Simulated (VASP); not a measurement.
Data:

```xyz
2
Lattice="0.0000 2.1888 2.1888 2.1888 0.0000 2.1888 2.1888 2.1888 0.0000" Properties=species:S:1:pos:R:3 pbc="T T T"
Al     0.0000     0.0000     0.0000
N      1.0944     1.0944     1.0944
```

Level of theory: PBEsol GGA, VASP's PBE PAW potentials (set 64) (plane waves; VASP). Settings: 600 eV cut-off, 12×12×12 Γ-centred mesh, Gaussian smearing of 0.050 eV, potentials Al N.

Each row applies one change to this cell, which was relaxed at other settings and keeps the small stress of the first row; at a fixed cut-off the stress holds a Pulay part, so it need not integrate to ΔE exactly. Stress is in GPa, positive when the cell is compressed; gaps are those on the k-mesh, and 0.00 means metallic.

```tsv
change	ΔE (meV/atom)	σxx	σyy	σzz	largest shear component, with its sign (GPa)	gap (eV)
none	0.0	-0.13	-0.13	-0.13	0.00	3.18
shear strain γ_xy = +0.5 % with the ions relaxed	0.1	-0.13	-0.13	-0.13	-0.90	3.16
shear strain γ_xy = -0.5 % with the ions relaxed	0.1	-0.13	-0.13	-0.13	0.90	3.16
shear strain γ_xy = +1.0 % with the ions relaxed	0.6	-0.12	-0.12	-0.14	-1.80	3.14
shear strain γ_xy = -1.0 % with the ions relaxed	0.6	-0.12	-0.12	-0.14	1.80	3.14
shear strain γ_xy = +1.5 % with the ions relaxed	1.3	-0.10	-0.10	-0.15	-2.71	3.11
shear strain γ_xy = -1.5 % with the ions relaxed	1.3	-0.10	-0.10	-0.15	2.71	3.11
shear strain γ_xy = +2.0 % with the ions relaxed	2.4	-0.08	-0.08	-0.16	-3.61	3.08
shear strain γ_xy = -2.0 % with the ions relaxed	2.4	-0.08	-0.08	-0.16	3.61	3.08
shear strain γ_xy = +2.5 % with the ions relaxed	3.7	-0.05	-0.05	-0.17	-4.51	3.06
shear strain γ_xy = -2.5 % with the ions relaxed	3.7	-0.05	-0.05	-0.17	4.51	3.06
shear strain γ_xy = +3.0 % with the ions relaxed	5.3	-0.02	-0.02	-0.19	-5.42	3.02
shear strain γ_xy = -3.0 % with the ions relaxed	5.3	-0.02	-0.02	-0.19	5.42	3.02
```

Failed runs are left out, and for metals the shear rows, which the mesh's noise covers.

The compound is AlN in the zinc blende structure, a metastable form; wurtzite is the usual one.
